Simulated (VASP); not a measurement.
# Cs3MgF6: cell size against the level of theory, part 4 of 6

How much does the cell of Cs3MgF6 depend on the functional? The cell is invented: it takes the structure of a Materials Project entry for Cs2NaMgF6 (space group 225 there), with some of its atoms replaced by other elements, volume scaled by an estimate. It may not be a known or stable phase. LASPH is on for some levels and off for others; the table marks which.

VASP 6.6.1, plane waves and PAW; the level of theory is named at each step.

Still holding for the runs below: This run has no spin polarisation. Its electron count is odd, so without a moment it is a metal by construction. The k-mesh is coarse for a metal.

So far. Step 3 (Second relaxation): It ends with a largest force of 0.038 eV/Å and a pressure of 0.10 GPa. Step 4 (Relaxation with PBE): It ends with a largest force of 0.001 eV/Å and a pressure of 0.00 GPa. The conventional cell has a = 9.657 Å.

### 5. Relaxation with LDA

This step: LDA; plane waves and PAW (Cs_sv, Mg, F); invented cell (VASP 6.6.1).

LDA, the lowest rung, knows the local density alone.

Contents of INCAR:

```
SYSTEM = Cs3MgF6
PREC = Accurate
ENCUT = 560
EDIFF = 1E-06
NELM = 100
ISMEAR = -1
SIGMA = 0.05
LREAL = .FALSE.
ALGO = Normal
GGA = CA
NBANDS = 45
LORBIT = 11
LWAVE = .FALSE.
LCHARG = .FALSE.
KPAR = 4
IBRION = 2
NSW = 60
ISIF = 3
EDIFFG = -0.01
```

Contents of POSCAR:

```
Cs3MgF6
1.0
    0.0000000000      4.8117987871      4.8117987871
    4.8117987871      0.0000000000      4.8117987871
    4.8117987871      4.8117987871      0.0000000000
Cs Mg F
3 1 6
Direct
    0.0000000000      0.0000000000      0.0000000000
    0.2500000000      0.2500000000      0.2500000000
    0.7500000000      0.7500000000      0.7500000000
    0.5000000000      0.5000000000      0.5000000000
    0.2918141165      0.7081858835      0.7081858835
    0.2918141165      0.7081858835      0.2918141165
    0.7081858835      0.2918141165      0.7081858835
    0.7081858835      0.7081858835      0.2918141165
    0.2918141165      0.2918141165      0.7081858835
    0.7081858835      0.2918141165      0.2918141165
```

Contents of KPOINTS:

```
Automatic mesh
0
Gamma
4 4 4
0 0 0
```

PAW data sets: Cs_sv, Mg and F (PBE family, release 64).

Launch:

```bash
> mpirun -np 4 vasp_std
```

The log of the run:

```text
[banner, memory and clock lines left out]
running    4 mpi-ranks, on    1 nodes
 distrk:  each k-point on    1 cores,    4 groups
 distr:  one band on    1 cores,    1 groups

 POSCAR found type information on POSCAR CsMgF
 POSCAR found :  3 types and      10 ions
|                                                                             |
|               ----> ADVICE to this user running VASP <----                  |
|                                                                             |
|     You enforced a specific xc type in the INCAR file but a different       |
|     [... a line on the potential file left out ...]
|     I HOPE YOU KNOW WHAT YOU ARE DOING!                                     |
|                                                                             |

 LDA part: xc-table for (Slater(with rela. corr.)+CA(PZ))
 , standard interpolation
 POSCAR, INCAR and KPOINTS ok, starting setup
 FFT: planning ... GRIDC
 FFT: planning ... GRID_SOFT
 FFT: planning ... GRID
 WAVECAR not read
 entering main loop
       N       E                     dE             d eps       ncg     rms          rms(c)
DAV:   1     0.539378336633E+03    0.53938E+03   -0.36344E+04   720   0.149E+03
DAV:   2    -0.100490343614E+02   -0.54943E+03   -0.54095E+03   959   0.306E+02
DAV:   3    -0.497030010767E+02   -0.39654E+02   -0.39401E+02   808   0.897E+01
DAV:   4    -0.500971030149E+02   -0.39410E+00   -0.39341E+00   883   0.100E+01
DAV:   5    -0.501013410651E+02   -0.42381E-02   -0.42370E-02   844   0.985E-01    0.107E+01
DAV:   6    -0.460238890304E+02    0.40775E+01   -0.17688E+01   834   0.274E+01    0.405E+00
DAV:   7    -0.460140128375E+02    0.98762E-02   -0.30456E+00   809   0.665E+00    0.288E+00
DAV:   8    -0.458639133846E+02    0.15010E+00   -0.45016E-01   852   0.380E+00    0.763E-01
DAV:   9    -0.458257198072E+02    0.38194E-01   -0.13358E-01   916   0.168E+00    0.295E-01
DAV:  10    -0.458268098425E+02   -0.10900E-02   -0.18675E-02   785   0.487E-01    0.199E-01
DAV:  11    -0.458266579097E+02    0.15193E-03   -0.34147E-03   844   0.221E-01    0.657E-02
DAV:  12    -0.458265636738E+02    0.94236E-04   -0.22142E-04   841   0.792E-02    0.322E-02
DAV:  13    -0.458265398733E+02    0.23800E-04   -0.15591E-04   844   0.423E-02    0.763E-03
DAV:  14    -0.458265429159E+02   -0.30426E-05   -0.31368E-05   873   0.185E-02    0.673E-03
DAV:  15    -0.458265415699E+02    0.13461E-05   -0.24993E-06   746   0.703E-03    0.218E-03
DAV:  16    -0.458265415675E+02    0.23192E-08   -0.16580E-06   577   0.398E-03
   1 F= -.45826542E+02 E0= -.45757879E+02  d E =-.458265E+02
 curvature:   0.00 expect dE= 0.000E+00 dE for cont linesearch  0.000E+00
 trial: gam= 0.00000 g(F)=  0.103E-01 g(S)=  0.464E+00 ort = 0.000E+00 (trialstep = 0.100E+01)
 search vector abs. value=  0.474E+00
 bond charge predicted
       N       E                     dE             d eps       ncg     rms          rms(c)
DAV:   1    -0.511494568142E+02   -0.53229E+01   -0.97313E+01   720   0.530E+01    0.168E+01
DAV:   2    -0.465728719260E+02    0.45766E+01   -0.23692E+01   735   0.229E+01    0.295E+00
DAV:   3    -0.462548475202E+02    0.31802E+00   -0.67762E-01   744   0.478E+00    0.155E+00
DAV:   4    -0.461714836970E+02    0.83364E-01   -0.41206E-01   763   0.249E+00    0.699E-01
DAV:   5    -0.461672394224E+02    0.42443E-02   -0.40780E-02   804   0.103E+00    0.252E-01
DAV:   6    -0.461663641030E+02    0.87532E-03   -0.59407E-03   828   0.422E-01    0.965E-02
DAV:   7    -0.461663456130E+02    0.18490E-04   -0.48699E-04   784   0.105E-01    0.485E-02
DAV:   8    -0.461663450270E+02    0.58600E-06   -0.15469E-04   769   0.553E-02    0.173E-02
DAV:   9    -0.461663390049E+02    0.60220E-05   -0.15932E-05   766   0.202E-02    0.765E-03
DAV:  10    -0.461663380448E+02    0.96013E-06   -0.73917E-06   826   0.117E-02
   2 F= -.46166338E+02 E0= -.46102454E+02  d E =-.339796E+00
[...]
3 F= -.46216673E+02 E0= -.46155981E+02  d E =-.390131E+00
[...]
4 F= -.46298911E+02 E0= -.46243492E+02  d E =-.822383E-01
[...]
5 F= -.46343397E+02 E0= -.46292950E+02  d E =-.126724E+00
[...]
6 F= -.46343812E+02 E0= -.46293029E+02  d E =-.127139E+00
[...]
7 F= -.46343794E+02 E0= -.46293125E+02  d E =-.127121E+00
[...]
8 F= -.46344589E+02 E0= -.46293741E+02  d E =-.794869E-03
 trial-energy change:   -0.000795  1 .order   -0.000792   -0.002258    0.000674
 step:   1.0757(harm=  1.0757)  dis= 0.00130  next Energy=   -46.344664 (dE=-0.869E-03)
 bond charge predicted
       N       E                     dE             d eps       ncg     rms          rms(c)
DAV:   1    -0.463461347831E+02   -0.15457E-02   -0.35360E-02   720   0.103E+00    0.283E-01
DAV:   2    -0.463447802100E+02    0.13546E-02   -0.60273E-03   735   0.389E-01    0.487E-02
DAV:   3    -0.463446896946E+02    0.90515E-04   -0.15497E-04   754   0.709E-02    0.255E-02
DAV:   4    -0.463446636620E+02    0.26033E-04   -0.12973E-04   750   0.473E-02    0.102E-02
DAV:   5    -0.463446624662E+02    0.11958E-05   -0.12647E-05   771   0.188E-02    0.483E-03
DAV:   6    -0.463446622661E+02    0.20007E-06   -0.11872E-06   442   0.567E-03
   9 F= -.46344662E+02 E0= -.46293856E+02  d E =-.868259E-03
 curvature:  -0.55 expect dE=-0.843E-06 dE for cont linesearch -0.312E-06
 trial: gam= 0.00000 g(F)=  0.138E-05 g(S)=  0.147E-06 ort =-0.306E-04 (trialstep = 0.133E+01)
 search vector abs. value=  0.153E-05
 reached required accuracy - stopping structural energy minimisation
```

It took 4.8 min on 4 MPI ranks of Intel Xeon Platinum 8488C (Sapphire Rapids), shared host; peak memory 1.5 GiB; 19 min of CPU time.

Parts of OUTCAR (step 5):

```text
   NELECT =      71.0000    total number of electrons

 E-fermi :  -1.7690

 k-point     1 :       0.0000    0.0000    0.0000
  band No.  band energies     occupation
    ...
     32      -2.0902      1.99676
     33      -2.0902      1.99676
     34      -2.0843      1.99635
     35      -2.0843      1.99635
     36      -2.0843      1.99635
     37       4.9578      0.00000
     38       5.7677      0.00000
     39       5.7677      0.00000
     40       7.2238      0.00000
     41       7.2238      0.00000
    ...

  Total       -0.0031899     -0.0031899     -0.0031899     -0.0000000      0.0000000      0.0000000
  in kB       -0.0272654     -0.0272654     -0.0272654     -0.0000000      0.0000000      0.0000000
  external PRESSURE =      -0.0272654 kB  Pullay stress =       0.0000000 kB

 POSITION                                       TOTAL-FORCE (eV/Angst)
 -----------------------------------------------------------------------------------
      0.00000      0.00000      0.00000         0.000000     -0.000000      0.000000
      2.27119      2.27119      2.27119         0.000000     -0.000000      0.000000
      6.81358      6.81358      6.81358         0.000000     -0.000000      0.000000
      4.54239      4.54239      4.54239         0.000000     -0.000000      0.000000
      6.48560      4.54239      4.54239        -0.002186     -0.000000      0.000000
      4.54239      2.59917      4.54239         0.000000      0.002186      0.000000
      4.54239      6.48560      4.54239         0.000000     -0.002186      0.000000
      4.54239      4.54239      6.48560         0.000000     -0.000000     -0.002186
      4.54239      4.54239      2.59917         0.000000     -0.000000      0.002186
      2.59917      4.54239      4.54239         0.002186     -0.000000      0.000000
 -----------------------------------------------------------------------------------
    total drift:                               -0.000000     -0.000000     -0.000000

  FREE ENERGIE OF THE ION-ELECTRON SYSTEM (eV)
  ---------------------------------------------------
  free  energy   TOTEN  =       -46.3446622661 eV

  energy  without entropy=      -46.2430497145  energy(sigma->0) =      -46.29385599

[... 8 parts as in an earlier step ...]

[... 10 further parts left out ...]
```

The PAW data sets were made with PBE, though LDA sets exist; this is a small mismatch.

The steps of the relaxation:

```
step  energy less that of the first step (eV)  largest force (eV/Å)  pressure (GPa)  volume (Å³)
   1                                   0.0000                0.1889           -4.07       222.82
   2                                  -0.3398                0.2636           -1.89       205.06
   3                                  -0.3901                0.5422           -0.42       196.91
   4                                  -0.4724                0.3462           -0.28       192.49
   5                                  -0.5169                0.0087            0.31       186.12
   6                                  -0.5173                0.0440            0.22       186.72
   7                                  -0.5173                0.0321            0.26       186.52
   8                                  -0.5180                0.0124           -0.07       187.73
   9                                  -0.5181                0.0022            0.00       187.45
```

```
conventional cell, symmetrised  before  after   change
                         a (Å)   9.624  9.085   -5.6 %
                         b (Å)   9.624  9.085   -5.6 %
                         c (Å)   9.624  9.085   -5.6 %
              volume (Å³/atom)   22.28  18.74  -15.9 %
```

The atoms that moved most (Å, as changes of fractional coordinates times the final cell):

```
atom      dx      dy      dz  length
  F6   0.000  -0.052   0.000   0.052
  F9   0.000   0.000  -0.052   0.052
 F10  -0.052   0.000   0.000   0.052
  F8   0.000   0.000   0.052   0.052
  F5   0.052   0.000   0.000   0.052
  F7   0.000   0.052   0.000   0.052
```

The relaxed structure:

```cif
data_structure
_symmetry_space_group_name_H-M 'P 1'
_symmetry_Int_Tables_number 1
_cell_length_a 6.4239
_cell_length_b 6.4239
_cell_length_c 6.4239
_cell_angle_alpha 60.000
_cell_angle_beta 60.000
_cell_angle_gamma 60.000
_cell_volume 187.45
loop_
_atom_site_label
_atom_site_type_symbol
_atom_site_fract_x
_atom_site_fract_y
_atom_site_fract_z
_atom_site_occupancy
Cs1 Cs 0.00000 0.00000 0.00000 1
Cs2 Cs 0.25000 0.25000 0.25000 1
Cs3 Cs 0.75000 0.75000 0.75000 1
Mg4 Mg 0.50000 0.50000 0.50000 1
F5 F 0.28610 0.71390 0.71390 1
F6 F 0.28610 0.71390 0.28610 1
F7 F 0.71390 0.28610 0.71390 1
F8 F 0.71390 0.71390 0.28610 1
F9 F 0.28610 0.28610 0.71390 1
F10 F 0.71390 0.28610 0.28610 1
```

This step gave:

* free energy (TOTEN): -46.34 eV
* energy at zero smearing: -46.29 eV
* Fermi energy: -1.769 eV
* pressure: -0.002727 GPa
* SCF cycles over all ionic steps: 77

It ends at 18.74 Å³/atom, -15.9 % from the start, with 0.00 GPa left. The conventional cell has a = 9.085 Å.

### 6. Relaxation with PBEsol

This step: PBEsol; plane waves and PAW (Cs_sv, Mg, F); invented cell (VASP 6.6.1).

PBEsol restores the gradient expansion of exchange and is tuned for the cells of solids.

INCAR, as its differences from that of step 5:

```diff
@@ -9,3 +9,3 @@
 ALGO = Normal
-GGA = CA
+GGA = PS
 NBANDS = 45
```

POSCAR is that of step 5.

KPOINTS is that of step 5.

Launch:

```bash
> mpirun -np 4 vasp_std
```

The log of the run:

```text
[banner, memory and clock lines left out]
running    4 mpi-ranks, on    1 nodes
[...]
[... a notice as in an earlier step ...]

 LDA part: xc-table for (Slater+PW92), standard interpolation
 POSCAR, INCAR and KPOINTS ok, starting setup
[...]
entering main loop
       N       E                     dE             d eps       ncg     rms          rms(c)
DAV:   1     0.546064135928E+03    0.54606E+03   -0.36425E+04   720   0.149E+03
DAV:   2    -0.717297449543E+01   -0.55324E+03   -0.54479E+03   959   0.308E+02
DAV:   3    -0.468157839315E+02   -0.39643E+02   -0.39387E+02   808   0.899E+01
DAV:   4    -0.472067408179E+02   -0.39096E+00   -0.39029E+00   880   0.100E+01
[...]
DAV:  14    -0.429185556932E+02   -0.71235E-05   -0.33212E-05   835   0.197E-02    0.744E-03
DAV:  15    -0.429185542327E+02    0.14606E-05   -0.35252E-06   783   0.825E-03    0.166E-03
DAV:  16    -0.429185543138E+02   -0.81173E-07   -0.14791E-06   687   0.409E-03
   1 F= -.42918554E+02 E0= -.42849312E+02  d E =-.429186E+02
[... from here on, the cycles between the ionic steps are left out ...]
   2 F= -.42977996E+02 E0= -.42910176E+02  d E =-.594414E-01
   3 F= -.42988920E+02 E0= -.42922208E+02  d E =-.703654E-01
   4 F= -.43002264E+02 E0= -.42937059E+02  d E =-.133443E-01
   5 F= -.43014665E+02 E0= -.42955156E+02  d E =-.257451E-01
   6 F= -.43015087E+02 E0= -.42954614E+02  d E =-.261670E-01
[...]
reached required accuracy - stopping structural energy minimisation
```

Run time: 4 min. Hardware: 4 MPI ranks; peak memory 1.9 GiB.

OUTCAR, selected parts (step 6):

```text
  Total       -0.0518405     -0.0518405     -0.0518405      0.0000000      0.0000000      0.0000000
  in kB       -0.4053397     -0.4053397     -0.4053397      0.0000000      0.0000000      0.0000000
  external PRESSURE =      -0.4053397 kB  Pullay stress =       0.0000000 kB

 POSITION                                       TOTAL-FORCE (eV/Angst)
 -----------------------------------------------------------------------------------
      0.00000      0.00000      0.00000         0.000000      0.000000      0.000000
      2.33963      2.33963      2.33963         0.000000      0.000000      0.000000
      7.01889      7.01889      7.01889        -0.000000      0.000000      0.000000
      4.67926      4.67926      4.67926        -0.000000      0.000000      0.000000
      6.65720      4.67926      4.67926        -0.005489      0.000000      0.000000
      4.67926      2.70131      4.67926         0.000000      0.005489      0.000000
      4.67926      6.65720      4.67926         0.000000     -0.005489      0.000000
      4.67926      4.67926      6.65720         0.000000      0.000000     -0.005489
      4.67926      4.67926      2.70131         0.000000      0.000000      0.005489
      2.70131      4.67926      4.67926         0.005489      0.000000      0.000000
 -----------------------------------------------------------------------------------
    total drift:                                0.000000      0.000000     -0.000000

  FREE ENERGIE OF THE ION-ELECTRON SYSTEM (eV)
  ---------------------------------------------------
  free  energy   TOTEN  =       -43.0150867395 eV

  energy  without entropy=      -42.8941422338  energy(sigma->0) =      -42.95461449

[... 2 parts as in an earlier step ...]

[... 2 further parts left out ...]
[key lines of the parts left out:]
E-fermi :  -2.0338
```

The PAW data sets were made with PBE, which is usual practice but a small mismatch for other functionals.

Step by step:

```
step  energy less that of the first step (eV)  largest force (eV/Å)  pressure (GPa)  volume (Å³)
   1                                   0.0000                0.0793           -1.71       222.82
   2                                  -0.0594                0.0963           -0.78       215.24
   3                                  -0.0704                0.2134           -0.15       210.86
   4                                  -0.0837                0.1455           -0.13       209.04
   5                                  -0.0961                0.0343           -0.02       204.15
   6                                  -0.0965                0.0055           -0.04       204.91
```

```
conventional cell, symmetrised  before  after  change
                         a (Å)   9.624  9.359  -2.8 %
                         b (Å)   9.624  9.359  -2.8 %
                         c (Å)   9.624  9.359  -2.8 %
              volume (Å³/atom)   22.28  20.49  -8.0 %
```

The atoms that moved most (Å, as changes of fractional coordinates times the final cell):

```
atom      dx      dy      dz  length
  F6   0.000  -0.030   0.000   0.030
  F9   0.000   0.000  -0.030   0.030
 F10  -0.030   0.000   0.000   0.030
  F8   0.000   0.000   0.030   0.030
  F5   0.030   0.000   0.000   0.030
  F7   0.000   0.030   0.000   0.030
```

The relaxed structure:

```xyz
10
Lattice="0.0000 4.6793 4.6793 4.6793 0.0000 4.6793 4.6793 4.6793 0.0000" Properties=species:S:1:pos:R:3 pbc="T T T"
Cs    0.0000    0.0000    0.0000
Cs    2.3396    2.3396    2.3396
Cs    7.0189    7.0189    7.0189
Mg    4.6793    4.6793    4.6793
F     6.6572    4.6793    4.6793
F     4.6793    2.7013    4.6793
F     4.6793    6.6572    4.6793
F     4.6793    4.6793    6.6572
F     4.6793    4.6793    2.7013
F     2.7013    4.6793    4.6793
```

It ends at 20.49 Å³/atom, -8.0 % from the start, with -0.04 GPa left. The conventional cell has a = 9.359 Å.

[end of part 4 of 6]

[Lines on the potential files, build, host, timing and source positions are cut from VASP's logs without a mark.]

[Logs are printed without paths, hosts, clocks, repeated set-up lines and the standing remarks that a program may print on its own settings, such as how far it seeks lower states.]

[Hosts, paths, dates, database ids (printed as entryN), source tags and the programs' standing remarks are cut or masked in the printed files.]

[A measured line is paired with the nearest computed mode of its activity, which favours agreement.]

[In band tables of VASP the shares of atoms and orbitals are scaled to a sum of 1 inside the atoms' spheres.]
